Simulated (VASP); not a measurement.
Method: PBE GGA with D4 dispersion, VASP's PBE PAW potentials (set 64) (plane waves; VASP).

VASP ran on this input.

**KPOINTS**
```
Regular mesh
0
G
6 6 3
```

**POSCAR**
```
PbI2
1
    2.2264817075    -3.8563795935     0.0000000000
    2.2264817075     3.8563795935    -0.0000000000
    0.0000000000     0.0000000000     6.8350757009
Pb I
1 2
Direct
  0.0000000000   0.0000000000   0.0000000000
  0.3333330000   0.6666670000   0.2718067464
  0.6666670000   0.3333330000   0.7281932536
```

INCAR:
```
IBRION  =  2   # conjugate gradients
LWAVE  =  .FALSE.
SIGMA  =  0.05   # width (eV)
EDIFFG  =  -0.01
PREC  =  Accurate
GGA  =  PE   # PBE
ISMEAR  =  0
SYSTEM  =  PbI2
IVDW  =  13   # D4
ALGO  =  Normal
ENCUT  =  520   # plane-wave cut-off (eV)
NSW  =  30   # most ionic steps
ISIF  =  4
EDIFF  =  1E-7   # SCF stop (eV)
LREAL  =  .FALSE.   # projection in real space or not
LMAXMIX  =  4
LCHARG  =  .FALSE.
LASPH  =  .TRUE.   # aspherical one-centre terms
NELM  =  100
```

POTCAR, in this order: Pb_d I (PBE.64 set). Program: vasp_std.

Problem. What will the output report for the number of irreducible k-points (NKPTS), largest plane-wave count, number of space-group operations, FFT grid (NGX, NGY, NGZ)?

Solution. 
```
Quantity                                       Value
--------------------------------------  ------------
number of irreducible k-points (NKPTS)            17
largest plane-wave count                        3174
number of space-group operations                  12
FFT grid (NGX, NGY, NGZ)                36 × 36 × 54
```

The compound is PbI2 in the 1T layered structure. This cell is one point of a volume scan, at 0.94 of the reference volume. Symmetry was kept, so distortions that lower it aren't found.
